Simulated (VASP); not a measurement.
# Na3BrO (Pm-3m) in VASP: further runs

Na3BrO is run at these levels: PBEsol; tasks: single point.

Program: VASP 6.6.1. These are calculated values, not measurements. Logs are shortened: lines on timing, memory, paths and dates and some standing lists are left out, and cuts for length are marked.

### Step 1. The cell of the first run

It takes space group Pm-3m (No. 221, cubic). Conventional cell: a = 4.543 Å, b = 4.543 Å, c = 4.543 Å, α = 90.00°, β = 90.00°, γ = 90.00°. Within 4.2 Å of Br (site symmetry m-3m) lie 12 Na at 3.21 Å and 8 O at 3.93 Å. O (site symmetry m-3m) has 6 Na at 2.27 Å within 3.0 Å. Within 3.0 Å of Na (site symmetry 4/mmm) lie 2 O at 2.27 Å.

### Step 2. Single point, PBEsol

Contents of INCAR:

```
PREC = Accurate
ENCUT = 600
EDIFF = 1E-6
ISMEAR = 0
SIGMA = 0.02
LREAL = False
LASPH = True
NELM = 120
ALGO = Normal
ISIF = 2
LWAVE = False
LCHARG = True
GGA = PS
LELF = True
LVHAR = True
NBANDS = 25
GGA_COMPAT = False
```

Contents of KPOINTS:

```
Automatic mesh
0
Gamma
  3 3 3
```

Contents of POSCAR:

```
Na3BrO
1.0
    4.5433812043      0.0000000000      0.0000000000
    0.0000000000      4.5433812043      0.0000000000
    0.0000000000      0.0000000000      4.5433812043
Br O Na
1 1 3
Direct
    0.0000000000      0.0000000000      0.0000000000
    0.5000000000      0.5000000000      0.5000000000
    0.5000000000      0.5000000000      0.0000000000
    0.0000000000      0.5000000000      0.5000000000
    0.5000000000      0.0000000000      0.5000000000
```

Potentials or basis: VASP PAW PBE potentials, release 64 (Br, O, Na_pv).

Launch:

```sh
> cat potpaw_PBE.64/Br/POTCAR potpaw_PBE.64/O/POTCAR potpaw_PBE.64/Na_pv/POTCAR > POTCAR
> mpirun -np 1 vasp_std > vasp.out
```

OUTCAR:

```text
PREC = Accurate
   ENCUT = 600
   EDIFF = 1E-6
   ISMEAR = 0
   LREAL = False
   LASPH = True
   NELM = 120
   ISIF = 2
   GGA = PS

 ion  position               nearest neighbor table
   1  0.000  0.000  0.000-
   2  0.500  0.500  0.500-   3 2.27   4 2.27   5 2.27   3 2.27   5 2.27   4 2.27
   3  0.500  0.500  0.000-   2 2.27   2 2.27
   4  0.000  0.500  0.500-   2 2.27   2 2.27
   5  0.500  0.000  0.500-   2 2.27   2 2.27

  LATTYP: Found a simple cubic cell.
 ALAT       =     4.5433812043

  Lattice vectors:

 A1 = (   4.5433812043,   0.0000000000,   0.0000000000)
 A2 = (   0.0000000000,   4.5433812043,   0.0000000000)
 A3 = (   0.0000000000,   0.0000000000,   4.5433812043)

Analysis of symmetry for initial positions (statically):
=====================================================================
 Subroutine PRICEL returns:
 Original cell was already a primitive cell.

 Routine SETGRP: Setting up the symmetry group for a
 simple cubic supercell.

 Subroutine GETGRP returns: Found 48 space group operations
 (whereof 48 operations were pure point group operations)
 out of a pool of 48 trial point group operations.

The static configuration has the point symmetry O_h .

Analysis of symmetry for dynamics (positions and initial velocities):
=====================================================================
 Subroutine PRICEL returns:
 Original cell was already a primitive cell.

 Routine SETGRP: Setting up the symmetry group for a
 simple cubic supercell.

 Subroutine GETGRP returns: Found 48 space group operations
 (whereof 48 operations were pure point group operations)
 out of a pool of 48 trial point group operations.

The dynamic configuration has the point symmetry O_h .

 Subroutine INISYM returns: Found 48 space group operations
 (whereof 48 operations are pure point group operations),
 and found     1 'primitive' translations

----------------------------------------------------------------------------------------

                                     Primitive cell

  volume of cell :      93.7859

  direct lattice vectors                    reciprocal lattice vectors
     4.543381204  0.000000000  0.000000000     0.220100396  0.000000000  0.000000000
     0.000000000  4.543381204  0.000000000     0.000000000  0.220100396  0.000000000
     0.000000000  0.000000000  4.543381204     0.000000000  0.000000000  0.220100396

  length of vectors
     4.543381204  4.543381204  4.543381204     0.220100396  0.220100396  0.220100396

  position of ions in fractional coordinates (direct lattice)
     0.000000000  0.000000000  0.000000000
     0.500000000  0.500000000  0.500000000
     0.500000000  0.500000000  0.000000000
     0.000000000  0.500000000  0.500000000
     0.500000000  0.000000000  0.500000000

  ion indices of the primitive-cell ions
   primitive index   ion index
                 1           1
                 2           2
                 3           3
                 4           4
                 5           5

----------------------------------------------------------------------------------------

 KPOINTS: Automatic mesh

Automatic generation of k-mesh.
 Grid dimensions read from file:
 generate k-points for:    3    3    3

 Generating k-lattice:

  Cartesian coordinates                     Fractional coordinates (reciprocal lattice)
     0.073366799  0.000000000  0.000000000     0.333333333  0.000000000  0.000000000
     0.000000000  0.073366799  0.000000000     0.000000000  0.333333333  0.000000000
     0.000000000  0.000000000  0.073366799     0.000000000  0.000000000  0.333333333

  Length of vectors
     0.073366799  0.073366799  0.073366799

  Shift w.r.t. Gamma in fractional coordinates (k-lattice)
     0.000000000  0.000000000  0.000000000

 Subroutine IBZKPT returns following result:
 ===========================================

 Found      4 irreducible k-points:

 Following reciprocal coordinates:
            Coordinates               Weight
  0.000000  0.000000  0.000000      1.000000
  0.333333  0.000000  0.000000      6.000000
  0.333333  0.333333  0.000000     12.000000
  0.333333  0.333333  0.333333      8.000000
   k-points           NKPTS =      4   k-points in BZ     NKDIM =      4   number of bands    NBANDS=     25
   number of dos      NEDOS =    301   number of ions     NIONS =      5
   total plane-waves  NPLWV =  46656
   dimension x,y,z NGX =    36 NGY =   36 NGZ =   36
   dimension x,y,z NGXF=    72 NGYF=   72 NGZF=   72
   ions per type =               1   1   3
   NGX,Y,Z   is equivalent  to a cutoff of  13.17, 13.17, 13.17 a.u.
   NGXF,Y,Z  is equivalent  to a cutoff of  26.35, 26.35, 26.35 a.u.
 SYSTEM =  unknown system
   PREC   = accura    normal or accurate (medium, high low for compatibility)
   ISTART =      0    job   : 0-new  1-cont  2-samecut
   ICHARG =      2    charge: 1-file 2-atom 10-const
   ISPIN  =      1    spin polarized calculation?
   LNONCOLLINEAR =      F non collinear calculations
   LSORBIT =      F    spin-orbit coupling
   LASPH  =      T    aspherical Exc in radial PAW
   ENCUT  =  600.0 eV  44.10 Ry    6.64 a.u.   9.07  9.07  9.07*2*pi/ulx,y,z
   NELM   =    120;   NELMIN=  2; NELMDL= -5     # of ELM steps
   EDIFF  = 0.1E-05   stopping-criterion for ELM
   LREAL  =      F    real-space projection
   EDIFFG = 0.1E-04   stopping-criterion for IOM
   NSW    =      0    number of steps for IOM
   IBRION =     -1    ionic relax: 0-MD 1-quasi-New 2-CG
   NFREE  =      0    steps in history (QN), initial steepest desc. (CG)
   ISIF   =      2    stress and relaxation
   ISYM   =      2    0-nonsym 1-usesym 2-fastsym
   POTIM  = 0.5000    time-step for ionic-motion
   TEBEG  =    0.0;   TEEND  =   0.0 temperature during run
   PSTRESS=    0.0 pullay stress
   NELECT =      34.0000    total number of electrons
   NUPDOWN=      -1.0000    fix difference up-down
   EMIN   =  10.00;   EMAX   =-10.00  energy-range for DOS
   EFERMI =   0.00;   METHOD = LEGACY
   ISMEAR =     0;   SIGMA  =   0.02  broadening in eV -4-tet -1-fermi 0-gaus
   EFERMI_NEDOS =   21; number of points for ismear=-14 and -15
   IALGO  =     38    algorithm
   IMIX   =      4    mixing-type and parameters
     AMIX     =   0.40;   BMIX     =  1.00
     AMIX_MAG =   1.60;   BMIX_MAG =  1.00
  volume/ion in A,a.u.               =      18.76       126.58
  Fermi-wavevector in a.u.,A,eV,Ry     =   1.167317  2.205908 18.539677  1.362628
  Thomas-Fermi vector in A             =   2.303818
   LORBIT       =      0    0 simple, 1 ext, 2 COOP (PROOUT), +10 PAW based schemes
   GGA     = PS    functional components
   LHFCALC =     F    Hartree Fock is set to
   AEXX    =    0.0000 exact exchange contribution
   IVDW    =     0    specifies the selected vdW correction
   LEPSILON=     F    determine dielectric tensor
   LRPA    =     F    only Hartree local field effects (RPA)
 non-spin polarized calculation
 Gauss-broadening in eV      SIGMA  =   0.02
  energy-cutoff  :      600.00
  volume of cell :       93.79
 maximum number of plane-waves:      3145
   NGX = 19   NGY = 19   NGZ = 19

 number of electron      33.9999945 magnetization

 Free energy of the ion-electron system (eV)
  ---------------------------------------------------
  ext. energy  EPLUGINS =         0.00000000
  ---------------------------------------------------
  free energy    TOTEN  =       -18.17465606 eV

  energy without entropy =      -18.17465606  energy(sigma->0) =      -18.17465606

 E-fermi :   1.0340     XC(G=0):  -8.6435

 val. band max:        0.9324285077   @ k =   0.0000   0.0000   0.0000
 cond. band min:       2.8481560377   @ k =   0.0000   0.0000   0.0000
 fundamental gap:      1.9157275300
 Fermi energy:         1.0340451039

 k-point     1 :       0.0000    0.0000    0.0000
  band No.  band energies     occupation
      1     -21.1771      2.00000
      2     -21.1771      2.00000
      3     -21.1771      2.00000
      4     -21.1422      2.00000
      5     -21.1422      2.00000
      6     -21.1422      2.00000
[... 17 lines left out ...]
     24      10.9645      0.00000
     25      10.9645      0.00000

 k-point     2 :       0.3333    0.0000    0.0000
  band No.  band energies     occupation
      1     -21.1722      2.00000
      2     -21.1663      2.00000
      3     -21.1663      2.00000
      4     -21.1478      2.00000
      5     -21.1478      2.00000
      6     -21.1440      2.00000
[... 17 lines left out ...]
     24      10.5594      0.00000
     25      10.8445      0.00000

 k-point     3 :       0.3333    0.3333    0.0000
  band No.  band energies     occupation
      1     -21.1953      2.00000
      2     -21.1587      2.00000
      3     -21.1577      2.00000
      4     -21.1566      2.00000
      5     -21.1497      2.00000
      6     -21.1179      2.00000
[... 17 lines left out ...]
     24      10.2895      0.00000
     25      11.2962      0.00000

 k-point     4 :       0.3333    0.3333    0.3333
  band No.  band energies     occupation
      1     -21.1969      2.00000
      2     -21.1899      2.00000
      3     -21.1899      2.00000
      4     -21.1202      2.00000
      5     -21.1202      2.00000
      6     -21.1156      2.00000
[... 17 lines left out ...]
     24      11.4450      0.00000
     25      12.5588      0.00000

------------------------ aborting loop because EDIFF is reached ----------------------------------------

  FORCE on cell =-STRESS in cart. coord.  units (eV):
  Direction    XX          YY          ZZ          XY          YZ          ZX
  --------------------------------------------------------------------------------------
  -------------------------------------------------------------------------------------
  Total        0.0630481      0.0630481      0.0630481      0.0000000     -0.0000000      0.0000000
  in kB        1.0770733      1.0770733      1.0770733      0.0000000     -0.0000000      0.0000000
  external PRESSURE =       1.0770733 kB  Pullay stress =       0.0000000 kB

 VOLUME and BASIS-vectors are now :
 -----------------------------------------------------------------------------
  energy-cutoff  :      600.00
  volume of cell :       93.79
      direct lattice vectors                 reciprocal lattice vectors
     4.543381204  0.000000000  0.000000000     0.220100396  0.000000000  0.000000000
     0.000000000  4.543381204  0.000000000     0.000000000  0.220100396  0.000000000
     0.000000000  0.000000000  4.543381204     0.000000000  0.000000000  0.220100396

 POSITION                                       TOTAL-FORCE (eV/Angst)
 -----------------------------------------------------------------------------------
      0.00000      0.00000      0.00000         0.000000      0.000000      0.000000
      2.27169      2.27169      2.27169         0.000000      0.000000      0.000000
      2.27169      2.27169      0.00000         0.000000      0.000000      0.000000
      0.00000      2.27169      2.27169         0.000000      0.000000      0.000000
      2.27169      0.00000      2.27169         0.000000      0.000000      0.000000
 -----------------------------------------------------------------------------------
    total drift:                                0.000000      0.000000      0.000000

  FREE ENERGIE OF THE ION-ELECTRON SYSTEM (eV)
  ---------------------------------------------------
  free  energy   TOTEN  =       -18.1746560593 eV

  energy  without entropy=      -18.1746560593  energy(sigma->0) =      -18.17465606
```

Wall time 14 s (1 thread of AMD EPYC 9R45 (Zen 5), shared host); peak memory 0.17 GiB.

Results:

* Free energy: -18.1747 eV
* Pressure: 0.1 GPa
* Band gap on the k mesh: 1.92 eV, direct

Levels at points of the mesh, in eV from the valence-band top:
| k point | band 14 | band 15 | band 16 | band 17 | band 18 | band 19 | band 20 | band 21 |
| --- | --- | --- | --- | --- | --- | --- | --- | --- |
| (0.00, 0.00, 0.00) | -2.71 | 0.00 | 0.00 | 0.00 | 1.92 | 4.85 | 4.85 | 9.01 |

Caveat: the k points lie up to 0.46 Å⁻¹ apart; the PAW data sets were made with another functional, which shifts forces and pressure a little.

### Step 3. Single point, PBEsol

This run uses another cell than the first one, of 18.48 Å³/atom, 0.985 times its volume.

Contents of INCAR:

```
PREC = Accurate ; ENCUT = 600
EDIFF = 1E-6 ; ISMEAR = 0
SIGMA = 0.02 ; LREAL = False
LASPH = True ; NELM = 120
ALGO = Normal ; ISIF = 2
LWAVE = False ; LCHARG = True
GGA = PS ; LELF = True
LVHAR = True ; NBANDS = 25
GGA_COMPAT = False
```

Contents of KPOINTS:

```
regular mesh
0
Gamma
  3 3 3
```

Edit POSCAR of step 2 so:

```diff
@@ -2,5 +2,5 @@
 1.0
-    4.5433812043      0.0000000000      0.0000000000
-    0.0000000000      4.5433812043      0.0000000000
-    0.0000000000      0.0000000000      4.5433812043
+    4.5205497576      0.0000000000      0.0000000000
+    0.0000000000      4.5205497576      0.0000000000
+    0.0000000000      0.0000000000      4.5205497576
 Br O Na
```

Potentials or basis: VASP PAW PBE potentials, release 64 (Br, O, Na_pv).

Launch:

```sh
> cat potpaw_PBE.64/Br/POTCAR potpaw_PBE.64/O/POTCAR potpaw_PBE.64/Na_pv/POTCAR > POTCAR
> mpirun -np 1 vasp_std > vasp.out
```

Run time: 14 s. Hardware: 1 thread of AMD EPYC 9R45 (Zen 5), shared host; peak memory 0.17 GiB.

The run converged. Its results:

* Free energy: -18.1705 eV
* Pressure: 0.7 GPa
* Band gap on the k mesh: 1.96 eV, direct

Levels at points of the mesh, in eV from the valence-band top:
```csv
k point,band 13,band 14,band 15,band 16,band 17,band 18,band 19,band 20,band 21,band 22
"(0.00, 0.00, 0.00)",-2.73,-2.73,0.00,0.00,0.00,1.96,4.86,4.86,9.04,9.04
```

Caveat: the k points lie up to 0.46 Å⁻¹ apart; the PAW data sets were made with another functional, which shifts forces and pressure a little. A hybrid or GW would open this gap; PBEsol tends to underestimate it.

### Step 4. Single point, PBEsol

Contents of INCAR:

```
SYSTEM = Na3BrO
ALGO     = Normal         ! electronic algorithm
EDIFF    = 1E-6           ! SCF threshold, eV
ENCUT    = 600            ! plane-wave cutoff, eV
GGA      = PS             ! functional
GGA_COMPAT= .FALSE.      
ISIF     = 2              ! what is computed and relaxed
ISMEAR   = 0              ! smearing method
LASPH    = .TRUE.         ! aspherical terms in the spheres
LCHARG   = .FALSE.        ! write CHGCAR
LREAL    = .FALSE.        ! projectors in reciprocal space
LWAVE    = .FALSE.        ! write WAVECAR
NBANDS   = 25             ! bands
NELM     = 120            ! most SCF steps
PREC     = Accurate       ! precision mode
SIGMA    = 0.02           ! smearing width, eV
```

Contents of KPOINTS:

```
k-points
0
G
  3 3 3
  0 0 0
```

Edit POSCAR of step 3 so:

```diff
@@ -2,5 +2,5 @@
 1.0
-    4.5205497576      0.0000000000      0.0000000000
-    0.0000000000      4.5205497576      0.0000000000
-    0.0000000000      0.0000000000      4.5205497576
+    4.5433812043      0.0000000000      0.0000000000
+    0.0000000000      4.5433812043      0.0000000000
+    0.0000000000      0.0000000000      4.5433812043
 Br O Na
```

Launch:

```sh
> cat potpaw_PBE.64/Br/POTCAR potpaw_PBE.64/O/POTCAR potpaw_PBE.64/Na_pv/POTCAR > POTCAR
> mpirun -np 1 vasp_std > vasp.out
```

Wall time 13 s (1 thread of AMD EPYC 9R45 (Zen 5), shared host); peak memory 0.17 GiB.

It converged, with:

* Free energy: -18.1747 eV
* Pressure: 0.1 GPa
* Band gap on the k mesh: 1.92 eV, direct

Levels at points of the mesh, in eV from the valence-band top:
| k point | band 14 | band 15 | band 16 | band 17 | band 18 | band 19 | band 20 | band 21 |
| --- | --- | --- | --- | --- | --- | --- | --- | --- |
| (0.00, 0.00, 0.00) | -2.71 | 0.00 | 0.00 | 0.00 | 1.92 | 4.85 | 4.85 | 9.01 |

Caveat: the k points lie up to 0.46 Å⁻¹ apart; the PAW data sets were made with another functional, which shifts forces and pressure a little.

### Step 5. Single point, PBEsol

This run uses another cell than the first one, of 19.04 Å³/atom, 1.015 times its volume.

Contents of INCAR:

```
SYSTEM = Na3BrO
  PREC = Accurate
  ENCUT = 600
  EDIFF = 1E-6
  ISMEAR = 0
  SIGMA = 0.02
  LREAL = .False.
  LASPH = .True.
  NELM = 120
  ALGO = Normal
  ISIF = 2
  LWAVE = .False.
  LCHARG = .False.
  GGA = PS
  NBANDS = 25
  GGA_COMPAT = .False.
```

Contents of KPOINTS:

```
Automatic mesh
0
Gamma
  3 3 3
  0 0 0
```

Edit POSCAR of step 4 so:

```diff
@@ -2,5 +2,5 @@
 1.0
-    4.5433812043      0.0000000000      0.0000000000
-    0.0000000000      4.5433812043      0.0000000000
-    0.0000000000      0.0000000000      4.5433812043
+    4.5659854629      0.0000000000      0.0000000000
+    0.0000000000      4.5659854629      0.0000000000
+    0.0000000000      0.0000000000      4.5659854629
 Br O Na
```

Potentials or basis: VASP PAW PBE potentials, release 64 (Br, O, Na_pv).

Launch:

```sh
> cat potpaw_PBE.64/Br/POTCAR potpaw_PBE.64/O/POTCAR potpaw_PBE.64/Na_pv/POTCAR > POTCAR
> mpirun -np 1 vasp_std > vasp.out
```

OUTCAR:

```text
SYSTEM = Na3BrO
   PREC = Accurate
   ENCUT = 600
   EDIFF = 1E-6
   ISMEAR = 0
   LREAL = .False.
   LASPH = .True.
   NELM = 120
   ISIF = 2
   GGA = PS

 ion  position               nearest neighbor table
   1  0.000  0.000  0.000-
   2  0.500  0.500  0.500-   3 2.28   4 2.28   5 2.28   3 2.28   5 2.28   4 2.28
   3  0.500  0.500  0.000-   2 2.28   2 2.28
   4  0.000  0.500  0.500-   2 2.28   2 2.28
   5  0.500  0.000  0.500-   2 2.28   2 2.28

  LATTYP: Found a simple cubic cell.
[... 290 lines left out ...]
  --------------------------------------------------------------------------------------
  -------------------------------------------------------------------------------------
  Total       -0.2351918     -0.2351918     -0.2351918     -0.0000000     -0.0000000     -0.0000000
  in kB       -3.9584862     -3.9584862     -3.9584862     -0.0000000     -0.0000000     -0.0000000
  external PRESSURE =      -3.9584862 kB  Pullay stress =       0.0000000 kB

 VOLUME and BASIS-vectors are now :
 -----------------------------------------------------------------------------
  energy-cutoff  :      600.00
  volume of cell :       95.19
      direct lattice vectors                 reciprocal lattice vectors
     4.565985463  0.000000000  0.000000000     0.219010772  0.000000000  0.000000000
     0.000000000  4.565985463  0.000000000     0.000000000  0.219010772  0.000000000
     0.000000000  0.000000000  4.565985463     0.000000000  0.000000000  0.219010772

 POSITION                                       TOTAL-FORCE (eV/Angst)
 -----------------------------------------------------------------------------------
      0.00000      0.00000      0.00000         0.000000      0.000000      0.000000
      2.28299      2.28299      2.28299         0.000000      0.000000      0.000000
      2.28299      2.28299      0.00000         0.000000      0.000000      0.000000
      0.00000      2.28299      2.28299         0.000000      0.000000      0.000000
      2.28299      0.00000      2.28299         0.000000      0.000000      0.000000
 -----------------------------------------------------------------------------------
    total drift:                                0.000000      0.000000      0.000000

  FREE ENERGIE OF THE ION-ELECTRON SYSTEM (eV)
  ---------------------------------------------------
  free  energy   TOTEN  =       -18.1739694806 eV

  energy  without entropy=      -18.1739694806  energy(sigma->0) =      -18.17396948
```

Run time: 13 s. Hardware: 1 thread of AMD EPYC 9R45 (Zen 5), shared host; peak memory 0.17 GiB.

Results:

```yaml
Free_energy: -18.1740 eV
Pressure: -0.4 GPa
Band_gap_on_the_k_mesh: 1.87 eV, direct
```

Caveat: the k points lie up to 0.46 Å⁻¹ apart; the PAW data sets were made with another functional, which shifts forces and pressure a little. As with any semilocal functional, this PBEsol gap is likely too small.

### Step 6. The runs side by side

```tsv
cell	gap on the mesh (eV)	pressure (GPa)
a = 4.543 Å, 5 atoms	1.92	0.1
a = 4.521 Å, 5 atoms	1.96	0.7
a = 4.566 Å, 5 atoms	1.87	-0.4
```

Alike in all rows: task single point; level PBEsol; potentials or basis VASP PAW PBE potentials, release 64 (Br, O, Na_pv); no spin polarisation; k mesh 3 × 3 × 3; cutoff (eV) 600; smearing gaussian 0.02 eV.

Caveats: all runs use coarse meshes; the PAW data sets were made with another functional, which shifts forces and pressure a little.

Total energies depend on the potentials used, so only differences within one code and one set of settings carry meaning.
